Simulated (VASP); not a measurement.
Level of theory: PBE GGA, VASP's PBE PAW potentials (set 64) (plane waves; VASP).

Input for VASP

INCAR:
```
SYSTEM=NiSi2
PREC=Accurate; ENCUT=480; LREAL=.FALSE.
LASPH=.TRUE.
EDIFF=1E-7; NELM=100; ALGO=Normal
LMAXMIX=4
ISMEAR=1; SIGMA=0.1
GGA=PE
IBRION=2; NSW=30; ISIF=2
EDIFFG=-0.01
LWAVE=.FALSE.; LCHARG=.FALSE.
```

File POSCAR:
```
NiSi2
1
   -0.0068139359     2.7255743733     2.7255743733
    2.7187604374     0.0000000000     2.7187604374
    2.7255743733     2.7255743733    -0.0068139359
Si Ni
2 1
Direct
  0.2500000000   0.2500000000   0.2500000000
  0.7500000000   0.7500000000   0.7500000000
  0.0000000000   0.0000000000   0.0000000000
```

KPOINTS:
```
Automatic mesh
0
Gamma
10 10 10
0 0 0
```

POTCAR, in this order: Si Ni (PBE.64 set). Program: vasp_std.

**Question.** Estimate the energy per atom (σ→0), band gap (on the k-mesh).

**Answer.** 
The energy per atom (σ→0) is -5.789 eV/atom and the band gap (on the k-mesh) is none (metal, semimetal or under 0.01 eV).

**OSZICAR**
```
...
       N       E                     dE             d eps       ncg     rms          rms(c)
DAV:   1    -0.173683138027E+02   -0.20354E-04   -0.13361E-03  4926   0.259E-01    0.121E-02
DAV:   2    -0.173683207838E+02   -0.69810E-05   -0.71134E-05  5592   0.791E-02    0.698E-03
DAV:   3    -0.173683204925E+02    0.29126E-06   -0.15324E-06  5562   0.185E-02    0.373E-03
DAV:   4    -0.173683205690E+02   -0.76438E-07   -0.14237E-06  5814   0.277E-02    0.353E-03
DAV:   5    -0.173683204412E+02    0.12772E-06   -0.45275E-07  4793   0.171E-02    0.685E-04
DAV:   6    -0.173683204358E+02    0.54486E-08   -0.33782E-08  2863   0.169E-03
   3 F= -.17368320E+02 E0= -.17367994E+02  d E =-.104681E-03
```

The compound is NiSi2 in the fluorite structure. This cell was strained or had an atom moved on purpose. Symmetry was kept, so distortions that lower it aren't found. The run is not spin-polarised, so no magnetic state was tried.
